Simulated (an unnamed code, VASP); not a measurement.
# SnSe2 in two plane-wave programs

Wanted: the spread between two codes on one cell, functional and k mesh. The cell is taken from a series of runs on this material, whose earlier steps may have relaxed, scaled, displaced or heated it; both programs get it as it stands.

Calculated with the unnamed code; plane waves, with VASP 6.6.1 beside it; PBE.

**1. Set-up**

The cell holds 3 atoms: 1 Sn and 2 Se. Its edges and angles: a = 3.794 Å, b = 3.909 Å, c = 30.460 Å, α = 90.0°, β = 90.0°, γ = 119.0°. Vacuum lies along c.

As a file:

```
Sn Se
1.0
     3.79419    0.00000    0.00000
    -1.89710    3.41730    0.00000
     0.00000    0.00000   30.46000
Sn Se
1 2
Cartesian
  0.0000 2.2814 10.0000
  1.8971 1.1375 11.7199
  1.8971 1.1375 8.2801
```

**2. VASP: zone-centre phonons, PBE, pair 1**

Second derivatives magnify differences that forces hide, and they need a tight electronic threshold.

Lines of VASP's logs that name or quote its potential files are left out.

Input file INCAR:

```
SYSTEM = SnSe2
PREC = Accurate
ENCUT = 500
EDIFF = 1E-08
NELM = 120
ISMEAR = 0
SIGMA = 0.1
LREAL = .FALSE.
ALGO = Normal
GGA = PE
NBANDS = 19
LORBIT = 11
LWAVE = .FALSE.
LCHARG = .FALSE.
ISIF = 2
IBRION = 8
LASPH = .TRUE.
GGA_COMPAT = .FALSE.
NELMDL = -8
KPAR = 2
```

Input file POSCAR:

```
SnSe2
1.0
    3.7941948910      0.0000000000      0.0000000000
   -1.8970974455      3.4173039290      0.0000000000
    0.0000000000      0.0000000000     30.4600000000
Sn Se
1 2
Direct
    0.3338061977      0.6676123954      0.3282994091
    0.6664302344      0.3328604689      0.3847630941
    0.6664302344      0.3328604689      0.2718357241
```

Input file KPOINTS:

```
Automatic mesh
0
Gamma
12 12 1
0 0 0
```

The projector-augmented-wave data sets are Sn_d and Se (PBE family, release 64).

Started as:

```console
$ mpirun -np 2 vasp_std
```

Numbers of over 12 decimals in the logs are rounded to 6 here.

Output:

```text
[banner, memory and clock lines left out]
running    2 mpi-ranks, on    1 nodes
 distrk:  each k-point on    1 cores,    2 groups
 distr:  one band on    1 cores,    1 groups

 POSCAR found type information on POSCAR SnSe
 POSCAR found :  2 types and       3 ions
 LDA part: xc-table for (Slater+PW92), standard interpolation
 POSCAR, INCAR and KPOINTS ok, starting setup
 FFT: planning ... GRIDC
 FFT: planning ... GRID_SOFT
 FFT: planning ... GRID
 WAVECAR not read
 entering main loop
       N       E                     dE             d eps       ncg     rms          rms(c)
DAV:   1     0.171807501941E+03    0.17181E+03   -0.10118E+04  1978   0.980E+02
DAV:   2     0.946882409091E+01   -0.16234E+03   -0.15903E+03  2213   0.212E+02
DAV:   3    -0.108351538572E+02   -0.20304E+02   -0.20133E+02  2043   0.847E+01
DAV:   4    -0.114037233184E+02   -0.56857E+00   -0.56756E+00  2139   0.178E+01
DAV:   5    -0.114161178925E+02   -0.12395E-01   -0.12394E-01  2317   0.276E+00
DAV:   6    -0.114163729377E+02   -0.25505E-03   -0.25504E-03  2164   0.324E-01
DAV:   7    -0.114163857303E+02   -0.12793E-04   -0.12792E-04  2437   0.578E-02
DAV:   8    -0.114163858363E+02   -0.10607E-06   -0.10580E-06  2255   0.568E-03    0.435E+00
DAV:   9    -0.110560844128E+02    0.36030E+00   -0.88819E-01  2291   0.842E+00    0.279E+00
DAV:  10    -0.110387062811E+02    0.17378E-01   -0.22216E-01  1822   0.262E+00    0.667E-01
DAV:  11    -0.110367423050E+02    0.19640E-02   -0.20833E-02  1989   0.128E+00    0.297E-01
DAV:  12    -0.110372245062E+02   -0.48220E-03   -0.23977E-03  1716   0.335E-01    0.824E-02
DAV:  13    -0.110372491191E+02   -0.24613E-04   -0.15191E-04  2378   0.948E-02    0.390E-02
DAV:  14    -0.110373163168E+02   -0.67198E-04   -0.72015E-05  1766   0.490E-02    0.104E-02
[...]
DAV:  20    -0.110373527109E+02   -0.46048E-05   -0.12850E-07  1550   0.923E-04    0.458E-04
DAV:  21    -0.110373531270E+02   -0.41607E-06   -0.87282E-09  1860   0.441E-04    0.168E-04
DAV:  22    -0.110373533211E+02   -0.19416E-06    0.16941E-10  1627   0.220E-04    0.939E-05
DAV:  23    -0.110373534888E+02   -0.16764E-06    0.83127E-10  1502   0.143E-04    0.454E-05
DAV:  24    -0.110373536271E+02   -0.13835E-06    0.94782E-10  1496   0.887E-05    0.655E-05
DAV:  25    -0.110373537064E+02   -0.79336E-07    0.10973E-09  1558   0.930E-05    0.319E-05
DAV:  26    -0.110373537207E+02   -0.14295E-07    0.18197E-09  1439   0.545E-05    0.142E-05
DAV:  27    -0.110373537233E+02   -0.25980E-08    0.18662E-09  1086   0.235E-05
   1 F= -.11037354E+02 E0= -.11035876E+02  d E =-.295619E-02
 Linear response reoptimize wavefunctions to high precision
DAV:   1    -0.110373537253E+02   -0.19600E-08    0.18711E-09  1383   0.142E-05
DAV:   2    -0.110373537253E+02   -0.72760E-11    0.18821E-09  1096   0.711E-06
DAV:   3    -0.110373537253E+02    0.14552E-10    0.18710E-09  1024   0.435E-06
 Linear response DOF=           6
 Linear response progress:
  Degree of freedom:   1/  6
       N       E                     dE             d eps       ncg     rms          rms(c)
RMM:   1    -0.208420548289E+00   -0.20842E+00    0.70006E-01  3305   0.132E+01
RMM:   2    -0.213511145084E+00   -0.50906E-02   -0.14885E-02  4970   0.916E-01    0.711E-02
RMM:   3    -0.213355772243E+00    0.15537E-03   -0.13906E-03  5322   0.248E-01    0.366E-02
RMM:   4    -0.213076531327E+00    0.27924E-03   -0.12578E-04  5523   0.840E-02    0.193E-02
RMM:   5    -0.212912815937E+00    0.16372E-03   -0.22084E-05  5321   0.347E-02    0.478E-03
RMM:   6    -0.212901449857E+00    0.11366E-04   -0.21786E-06  5883   0.139E-02    0.223E-03
RMM:   7    -0.212910696771E+00   -0.92469E-05   -0.48592E-08  5798   0.569E-03    0.388E-04
RMM:   8    -0.212910375610E+00    0.32116E-06   -0.10827E-07  6040   0.228E-03    0.209E-04
RMM:   9    -0.212911935550E+00   -0.15599E-05    0.31461E-08  5898   0.102E-03    0.268E-05
RMM:  10    -0.212912227359E+00   -0.29181E-06    0.79139E-09  6282   0.460E-04    0.173E-05
RMM:  11    -0.212912300900E+00   -0.73542E-07    0.23205E-08  6206   0.218E-04    0.103E-05
RMM:  12    -0.212912324624E+00   -0.23724E-07   -0.31770E-09  6233   0.108E-04    0.412E-06
RMM:  13    -0.212912333856E+00   -0.92323E-08   -0.40505E-09  6087   0.580E-05    0.238E-06
 first order change of Fermi-energy   0.42968E-03
 force on displaced ion       1 direction 1 :  -4.007   0.003   0.000
 Linear response progress:
  Degree of freedom:   2/  6
       N       E                     dE             d eps       ncg     rms          rms(c)
RMM:   1    -0.208925208858E+00   -0.20893E+00    0.68123E-01  1920   0.131E+01
RMM:   2    -0.214103357585E+00   -0.51781E-02   -0.14492E-02  2889   0.900E-01    0.718E-02
RMM:   3    -0.213953164840E+00    0.15019E-03   -0.13544E-03  3104   0.243E-01    0.368E-02
RMM:   4    -0.213670610815E+00    0.28255E-03   -0.12443E-04  3182   0.798E-02    0.196E-02
RMM:   5    -0.213499056790E+00    0.17155E-03   -0.22922E-05  3175   0.338E-02    0.494E-03
RMM:   6    -0.213488716224E+00    0.10341E-04   -0.30211E-06  3482   0.131E-02    0.232E-03
RMM:   7    -0.213499006641E+00   -0.10290E-04   -0.50463E-07  3366   0.531E-03    0.556E-04
RMM:   8    -0.213497745139E+00    0.12615E-05   -0.53669E-08  3472   0.216E-03    0.268E-04
RMM:   9    -0.213499466170E+00   -0.17210E-05   -0.20588E-08  3376   0.988E-04    0.461E-05
[...]
Degree of freedom:   3/  6
       N       E                     dE             d eps       ncg     rms          rms(c)
RMM:   1    -0.236676965041E+00   -0.23668E+00    0.76044E-01  1912   0.132E+01
RMM:   2    -0.240449370485E+00   -0.37724E-02   -0.16561E-02  2919   0.941E-01    0.108E-01
RMM:   3    -0.239582437625E+00    0.86693E-03   -0.20444E-03  3214   0.293E-01    0.805E-02
RMM:   4    -0.239050145500E+00    0.53229E-03   -0.28621E-04  3200   0.111E-01    0.421E-02
RMM:   5    -0.238490369126E+00    0.55978E-03   -0.11017E-04  3145   0.758E-02    0.137E-02
RMM:   6    -0.238410361283E+00    0.80008E-04   -0.14313E-05  3388   0.310E-02    0.700E-03
RMM:   7    -0.238471212588E+00   -0.60851E-04   -0.42062E-06  3179   0.121E-02    0.178E-03
RMM:   8    -0.238468478130E+00    0.27345E-05    0.15789E-09  3320   0.489E-03    0.105E-03
RMM:   9    -0.238476898642E+00   -0.84205E-05   -0.51997E-07  3262   0.223E-03    0.281E-04
RMM:  10    -0.238478379716E+00   -0.14811E-05    0.70210E-08  3344   0.108E-03    0.161E-04
RMM:  11    -0.238480197194E+00   -0.18175E-05   -0.20456E-07  3228   0.752E-04    0.130E-04
RMM:  12    -0.238479678198E+00    0.51900E-06    0.31836E-07  3386   0.363E-04    0.102E-04
RMM:  13    -0.238478637459E+00    0.10407E-05   -0.48863E-08  3277   0.352E-04    0.245E-05
RMM:  14    -0.238478738736E+00   -0.10128E-06    0.11918E-08  3483   0.102E-04    0.173E-05
RMM:  15    -0.238478765353E+00   -0.26617E-07   -0.17428E-08  3271   0.587E-05    0.612E-06
RMM:  16    -0.238478748636E+00    0.16717E-07    0.58167E-08  3538   0.256E-05    0.474E-06
RMM:  17    -0.238478829308E+00   -0.80672E-07    0.27882E-09  3121   0.295E-05    0.315E-06
RMM:  18    -0.238478820179E+00    0.91294E-08    0.93086E-10  3284   0.959E-06    0.182E-06
 first order change of Fermi-energy  -0.10184E-03
 force on displaced ion       1 direction 3 :  -0.000  -0.006 -11.875
 Linear response progress:
  Degree of freedom:   4/  6
       N       E                     dE             d eps       ncg     rms          rms(c)
RMM:   1    -0.784032961731E-01   -0.78403E-01    0.60207E-02  6439   0.133E+00
RMM:   2    -0.783003478409E-01    0.10295E-03   -0.23457E-03  4767   0.264E-01    0.954E-02
RMM:   3    -0.785284886679E-01   -0.22814E-03   -0.17904E-04  5322   0.780E-02    0.496E-02
RMM:   4    -0.788894366223E-01   -0.36095E-03   -0.72439E-05  5400   0.484E-02    0.750E-03
RMM:   5    -0.789124827404E-01   -0.23046E-04   -0.60709E-06  5712   0.160E-02    0.299E-03
RMM:   6    -0.789121193126E-01    0.36343E-06   -0.45231E-07  5832   0.371E-03    0.140E-03
RMM:   7    -0.789185828109E-01   -0.64635E-05   -0.15039E-07  5611   0.140E-03    0.361E-04
RMM:   8    -0.789206691585E-01   -0.20863E-05   -0.11104E-07  5869   0.470E-04    0.130E-04
RMM:   9    -0.789210726167E-01   -0.40346E-06    0.25120E-07  5960   0.169E-04    0.496E-05
RMM:  10    -0.789208336595E-01    0.23896E-06    0.12146E-07  5663   0.918E-05    0.126E-05
RMM:  11    -0.789209444593E-01   -0.11080E-06   -0.22736E-08  6506   0.330E-05    0.622E-06
RMM:  12    -0.789209756170E-01   -0.31158E-07    0.36472E-08  5587   0.138E-05    0.176E-06
RMM:  13    -0.789209699080E-01    0.57089E-08    0.10592E-08  5791   0.583E-06    0.723E-07
 first order change of Fermi-energy   0.13362E-03
 force on displaced ion       2 direction 1 :   0.125  -0.004   0.000
 Linear response progress:
  Degree of freedom:   5/  6
       N       E                     dE             d eps       ncg     rms          rms(c)
RMM:   1    -0.791620239503E-01   -0.79162E-01    0.61570E-02  3720   0.132E+00
RMM:   2    -0.790734147212E-01    0.88609E-04   -0.23925E-03  2788   0.262E-01    0.978E-02
RMM:   3    -0.792986580380E-01   -0.22524E-03   -0.19689E-04  3114   0.781E-02    0.503E-02
RMM:   4    -0.796465840348E-01   -0.34793E-03   -0.79805E-05  3145   0.490E-02    0.960E-03
RMM:   5    -0.796676719171E-01   -0.21088E-04   -0.73031E-06  3330   0.170E-02    0.556E-03
RMM:   6    -0.796743827864E-01   -0.67109E-05   -0.13170E-06  3216   0.712E-03    0.131E-03
RMM:   7    -0.796806482324E-01   -0.62654E-05   -0.68058E-08  3420   0.193E-03    0.519E-04
RMM:   8    -0.796857207061E-01   -0.50725E-05   -0.34346E-08  3222   0.738E-04    0.106E-04
RMM:   9    -0.796861136425E-01   -0.39294E-06    0.11607E-07  3467   0.250E-04    0.375E-05
RMM:  10    -0.796859980937E-01    0.11555E-06    0.38118E-09  3466   0.943E-05    0.114E-05
RMM:  11    -0.796861214239E-01   -0.12333E-06   -0.42411E-08  3550   0.401E-05    0.589E-06
RMM:  12    -0.796861513822E-01   -0.29958E-07    0.42099E-08  3423   0.273E-05    0.317E-06
RMM:  13    -0.796861648882E-01   -0.13506E-07    0.45792E-08  3514   0.202E-05    0.192E-06
RMM:  14    -0.796861508581E-01    0.14030E-07    0.17561E-08  3200   0.221E-05    0.103E-06
RMM:  15    -0.796861444937E-01    0.63643E-08    0.39053E-09  3267   0.840E-06    0.445E-07
 first order change of Fermi-energy  -0.76321E-01
 force on displaced ion       2 direction 2 :   0.000   0.439   0.121
 Linear response progress:
  Degree of freedom:   6/  6
       N       E                     dE             d eps       ncg     rms          rms(c)
RMM:   1    -0.115379111041E+00   -0.11538E+00    0.57688E-02  3589   0.141E+00
RMM:   2    -0.113001675338E+00    0.23774E-02   -0.31711E-03  2976   0.269E-01    0.911E-02
RMM:   3    -0.112811414753E+00    0.19026E-03   -0.30821E-04  3173   0.902E-02    0.470E-02
RMM:   4    -0.112749724963E+00    0.61690E-04   -0.79850E-05  3169   0.417E-02    0.283E-02
RMM:   5    -0.112744284685E+00    0.54403E-05   -0.29212E-05  3192   0.286E-02    0.840E-03
RMM:   6    -0.112752380116E+00   -0.80954E-05   -0.23271E-06  3295   0.952E-03    0.390E-03
RMM:   7    -0.112758061082E+00   -0.56810E-05   -0.61222E-07  3114   0.440E-03    0.583E-04
RMM:   8    -0.112758500393E+00   -0.43931E-06   -0.64860E-08  3145   0.159E-03    0.364E-04
RMM:   9    -0.112761773315E+00   -0.32729E-05   -0.16336E-07  3066   0.136E-03    0.223E-04
RMM:  10    -0.112762958525E+00   -0.11852E-05   -0.47814E-08  3351   0.561E-04    0.130E-04
RMM:  11    -0.112764714990E+00   -0.17565E-05    0.13527E-08  3258   0.505E-04    0.790E-05
RMM:  12    -0.112765047966E+00   -0.33298E-06   -0.27989E-07  3215   0.238E-04    0.354E-05
RMM:  13    -0.112765220465E+00   -0.17250E-06    0.29195E-08  3384   0.193E-04    0.228E-05
RMM:  14    -0.112765216022E+00    0.44428E-08    0.41969E-08  3198   0.124E-04    0.104E-05
 first order change of Fermi-energy   0.29253E+00
 force on displaced ion       2 direction 3 :  -0.000   0.115  -8.742
 Linear response finished
```

Hardware: 2 MPI ranks of AMD EPYC 7R43 (Zen 3), shared host.

From OUTCAR (step 2):

```text
ion  position               nearest neighbor table
   1  0.334  0.668  0.328-   3 2.80   2 2.80   3 2.80   2 2.80   3 2.85   2 2.85
   2  0.666  0.333  0.385-   1 2.80   1 2.80   1 2.85
   3  0.666  0.333  0.272-   1 2.80   1 2.80   1 2.85

  LATTYP: Found a base centered orthorhombic cell.
 ALAT       =     3.7941948910
 B/A-ratio  =     1.8013328399
 C/A-ratio  =     8.0280536122

 Subroutine GETGRP returns: Found  4 space group operations
 (whereof  2 operations were pure point group operations)

The static configuration has the point symmetry C_1h.
 The point group associated with its full space group is C_2v.

 Found     43 irreducible k-points:

   k-points           NKPTS =     43   k-points in BZ     NKDIM =     43   number of bands    NBANDS=     19

   dimension x,y,z NGX =    28 NGY =   30 NGZ =  224
   dimension x,y,z NGXF=    56 NGYF=   60 NGZF=  448

   ENCUT  =  500.0 eV  36.75 Ry    6.06 a.u.   6.92  7.13 55.54*2*pi/ulx,y,z

   NELECT =      26.0000    total number of electrons

 k-points in reciprocal lattice and weights: Automatic mesh
   0.00000000  0.00000000  0.00000000       0.007
   0.08333333 -0.00000000  0.00000000       0.028
   0.16666667 -0.00000000  0.00000000       0.028
   0.25000000 -0.00000000  0.00000000       0.028
   0.33333333 -0.00000000  0.00000000       0.028
   0.41666667 -0.00000000  0.00000000       0.028
   0.50000000 -0.00000000  0.00000000       0.014
   0.00000000  0.08333333  0.00000000       0.014
   0.08333333  0.08333333  0.00000000       0.028
[...]
0.16666667  0.41666667  0.00000000       0.014
   0.00000000  0.50000000  0.00000000       0.007

 average (electrostatic) potential at core
       1-111.0697       2 -61.5198       3 -61.5198

  Total       -0.5519220     -2.0415760      0.0347615      0.0000000      0.0000000      0.0000000
  in kB       -2.2390055     -8.2821481      0.1410186      0.0000000      0.0000000      0.0000000
  external PRESSURE =      -3.4600450 kB  Pullay stress =       0.0000000 kB

  energy-cutoff  :      500.00
  volume of cell :      394.94
      direct lattice vectors                 reciprocal lattice vectors
     3.794194891  0.000000000  0.000000000     0.263560526  0.146314174  0.000000000
    -1.897097446  3.417303929  0.000000000     0.000000000  0.292628347  0.000000000
     0.000000000  0.000000000 30.460000000     0.000000000  0.000000000  0.032829941

 POSITION                                       TOTAL-FORCE (eV/Angst)
 -----------------------------------------------------------------------------------
      0.00000      2.28143     10.00000         0.000000      0.000891      0.000000
      1.89710      1.13749     11.71988        -0.000000     -0.000446      0.013715
      1.89710      1.13749      8.28012        -0.000000     -0.000446     -0.013715
 -----------------------------------------------------------------------------------
    total drift:                                0.000002      0.000414      0.000078

 Eigenvectors and eigenvalues of the dynamical matrix
 ----------------------------------------------------

   1 f  =    6.544803 THz    41.122212 2PiTHz  218.311137 cm-1    27.067119 meV
             X         Y         Z           dx          dy          dz
      0.000000  2.281434 10.000000     0.000000   -0.000000   -0.755484
      1.897097  1.137485 11.719884    -0.000000   -0.004089    0.463255
      1.897097  1.137485  8.280116    -0.000000    0.004089    0.463255

   2 f  =    5.979971 THz    37.573266 2PiTHz  199.470360 cm-1    24.731161 meV
             X         Y         Z           dx          dy          dz
      0.000000  2.281434 10.000000     0.000000    0.026786   -0.000000
      1.897097  1.137485 11.719884    -0.000000   -0.016510    0.706660
      1.897097  1.137485  8.280116    -0.000000   -0.016510   -0.706660

   3 f  =    3.803799 THz    23.899976 2PiTHz  126.881088 cm-1    15.731243 meV
             X         Y         Z           dx          dy          dz
      0.000000  2.281434 10.000000     0.755063    0.000000   -0.000000
      1.897097  1.137485 11.719884    -0.463616   -0.000000   -0.000000
      1.897097  1.137485  8.280116    -0.463616   -0.000000    0.000000

   4 f  =    3.542500 THz    22.258184 2PiTHz  118.165083 cm-1    14.650597 meV
             X         Y         Z           dx          dy          dz
      0.000000  2.281434 10.000000    -0.000000    0.755742    0.000000
      1.897097  1.137485 11.719884     0.000000   -0.462381   -0.025126
      1.897097  1.137485  8.280116     0.000000   -0.462381    0.025126

   5 f  =    0.002093 THz     0.013154 2PiTHz    0.069831 cm-1     0.008658 meV
             X         Y         Z           dx          dy          dz
      0.000000  2.281434 10.000000    -0.000000    0.000000   -0.655149
      1.897097  1.137485 11.719884    -0.000000   -0.000543   -0.534219
      1.897097  1.137485  8.280116    -0.000000    0.000543   -0.534219

   6 f/i=    0.002884 THz     0.018121 2PiTHz    0.096199 cm-1     0.011927 meV
             X         Y         Z           dx          dy          dz
      0.000000  2.281434 10.000000     0.655652   -0.000000   -0.000000
      1.897097  1.137485 11.719884     0.533910   -0.000000   -0.000000
      1.897097  1.137485  8.280116     0.533910   -0.000000   -0.000000

   7 f/i=    0.003611 THz     0.022686 2PiTHz    0.120434 cm-1     0.014932 meV
             X         Y         Z           dx          dy          dz
      0.000000  2.281434 10.000000    -0.000000   -0.654322   -0.000000
      1.897097  1.137485 11.719884    -0.000000   -0.534726   -0.000092
      1.897097  1.137485  8.280116    -0.000000   -0.534726    0.000092

   8 f/i=    2.644963 THz    16.618790 2PiTHz   88.226453 cm-1    10.938681 meV
             X         Y         Z           dx          dy          dz
      0.000000  2.281434 10.000000     0.000000    0.000000   -0.000000
      1.897097  1.137485 11.719884     0.707107    0.000000    0.000000
      1.897097  1.137485  8.280116    -0.707107   -0.000000    0.000000

   9 f/i=    2.846725 THz    17.886503 2PiTHz   94.956538 cm-1    11.773105 meV
             X         Y         Z           dx          dy          dz
      0.000000  2.281434 10.000000    -0.000000   -0.000000    0.004872
      1.897097  1.137485 11.719884     0.000000   -0.707095   -0.002268
      1.897097  1.137485  8.280116    -0.000000    0.707095   -0.002268

 ELASTIC MODULI CONTR FROM IONIC RELAXATION (kBar)
 Direction    XX          YY          ZZ          XY          YZ          ZX
 --------------------------------------------------------------------------------
 XX          -5.6668     -2.2856    -35.4580     -0.0000      0.0000     -0.0000
 YY          -2.2856     -0.9441    -13.1970     -0.0000      0.0000     -0.0000
 ZZ         -35.4580    -13.1970   -276.8542     -0.0000      0.0000      0.0000
 XY          -0.0000     -0.0000     -0.0000     -0.0305     -0.0000      0.0000
 YZ           0.0000      0.0000      0.0000     -0.0000     -0.0132     -0.0000
 ZX          -0.0000     -0.0000      0.0000      0.0000     -0.0000     -0.0000
 --------------------------------------------------------------------------------
```

(Part 1 of 2 ends here.)

[Lines on the potential files, build, host, timing and source positions are cut from VASP's logs without a mark.]

[Logs are printed without paths, hosts, clocks, repeated set-up lines and the standing remarks that a program may print on its own settings, such as how far it seeks lower states.]

[Hosts, paths, dates, database ids (printed as entryN), source tags and the programs' standing remarks are cut or masked in the printed files.]

[VASP runs that did not converge can be left out without a line of their own.]
